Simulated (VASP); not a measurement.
All values below come from optB86b-vdW, VASP's PBE PAW potentials (set 64) (plane waves; VASP 6.6.1).

VASP input:

INCAR:
```
AGGAC=0.0
ALGO=Normal
EDIFF=1E-7
ENCUT=520
GGA=MK
ICHARG=11
ISMEAR=0
LASPH=.TRUE.
LCHARG=.FALSE.
LMAXMIX=4
LORBIT=11
LREAL=.FALSE.
LUSE_VDW=.TRUE.
LWAVE=.FALSE.
NELM=100
PARAM1=0.1234
PARAM2=1.0
PREC=Accurate
SIGMA=0.05
SYSTEM=Mg2Sn
```

POSCAR:
```
Mg2Sn
1
    0.0000000000     3.3808743676     3.3808743676
    3.3808743676     0.0000000000     3.3808743676
    3.3808743676     3.3808743676     0.0000000000
Mg Sn
2 1
Direct
  0.2500000000   0.2500000000   0.2500000000
  0.7500000000   0.7500000000   0.7500000000
  1.0000000000   0.0000000000   1.0000000000
```

### KPOINTS
```
k-points along high-symmetry lines
15
Line-mode
Reciprocal
  0.000000   0.000000   0.000000 ! GAMMA
  0.500000   0.000000   0.500000 ! X

  0.500000   0.000000   0.500000 ! X
  0.625000   0.250000   0.625000 ! U

  0.375000   0.375000   0.750000 ! K
  0.000000   0.000000   0.000000 ! GAMMA

  0.000000   0.000000   0.000000 ! GAMMA
  0.500000   0.500000   0.500000 ! L

  0.500000   0.500000   0.500000 ! L
  0.500000   0.250000   0.750000 ! W

  0.500000   0.250000   0.750000 ! W
  0.500000   0.000000   0.500000 ! X
```

POTCAR, in this order: Mg Sn_d (PBE.64 set). Program: vasp_std. Read from the step before: CHGCAR.

Output of the run:

**OSZICAR**
```
       N       E                     dE             d eps       ncg     rms          rms(c)
DAV:   1     0.941223443832E+02    0.94122E+02   -0.85002E+03  2345   0.142E+03
DAV:   2     0.636415785404E+01   -0.87758E+02   -0.85408E+02  2415   0.308E+02
DAV:   3    -0.110484386383E+00   -0.64746E+01   -0.62411E+01  3032   0.812E+01
DAV:   4    -0.275984972546E+00   -0.16550E+00   -0.16427E+00  2799   0.139E+01
DAV:   5    -0.282439467055E+00   -0.64545E-02   -0.64526E-02  3337   0.254E+00
DAV:   6    -0.282650471231E+00   -0.21100E-03   -0.21100E-03  3088   0.365E-01
DAV:   7    -0.282652665217E+00   -0.21940E-05   -0.21943E-05  3337   0.403E-02
DAV:   8    -0.282652701731E+00   -0.36514E-07   -0.36223E-07  2827   0.505E-03
   1 F= -.28265270E+00 E0= -.27969691E+00  d E =-.591159E-02
```

### OUTCAR
```
 val. band max:        4.1981780104   @ k =   0.0357   0.0357   0.0357

 cond. band min:       4.2121174281   @ k =   0.0268   0.0268   0.0536



 k-point     1 :       0.0000    0.0000    0.0000
  band No.  band energies     occupation
      1     -16.6587      2.00000
      2     -16.6587      2.00000
      3     -16.6587      2.00000
      4     -16.6181      2.00000
      5     -16.6181      2.00000
      6      -4.8851      2.00000
      7       4.2162      0.72945
      8       4.2162      0.72945
      9       4.2162      0.72942
     10       5.6411      0.00000
     11       6.4114      0.00000
     12       6.4114      0.00000
     13       6.4114      0.00000

 k-point     2 :       0.0357    0.0000    0.0357
  band No.  band energies     occupation
      1     -16.6588      2.00000
      2     -16.6587      2.00000
      3     -16.6587      2.00000
      4     -16.6181      2.00000
      5     -16.6181      2.00000
      6      -4.8713      2.00000
      7       4.0603      1.99995
      8       4.1524      1.85502
      9       4.1524      1.85501
     10       5.8057      0.00000
     11       6.3297      0.00000
     12       6.4966      0.00000
     13       6.4966      0.00000

 k-point     3 :       0.0714    0.0000    0.0714
  band No.  band energies     occupation
      1     -16.6589      2.00000
      2     -16.6584      2.00000
      3     -16.6584      2.00000
      4     -16.6182      2.00000
      5     -16.6180      2.00000
      6      -4.8300      2.00000
      7       3.7140      2.00000
      8       3.9865      2.00000
      9       3.9865      2.00000
     10       6.1268      0.00000
     11       6.1702      0.00000
     12       6.7262      0.00000
     13       6.7262      0.00000

 k-point     4 :       0.1071    0.0000    0.1071
  band No.  band energies     occupation
      1     -16.6591      2.00000
      2     -16.6580      2.00000
      3     -16.6580      2.00000
      4     -16.6183      2.00000
...
```

The density is held fixed in this step, so its total energy and stress have no physical meaning. Unless said otherwise, spin-orbit coupling is left out, though it shifts the bands of the heavy elements here.

The compound is Mg2Sn in the antifluorite structure. It was relaxed first.
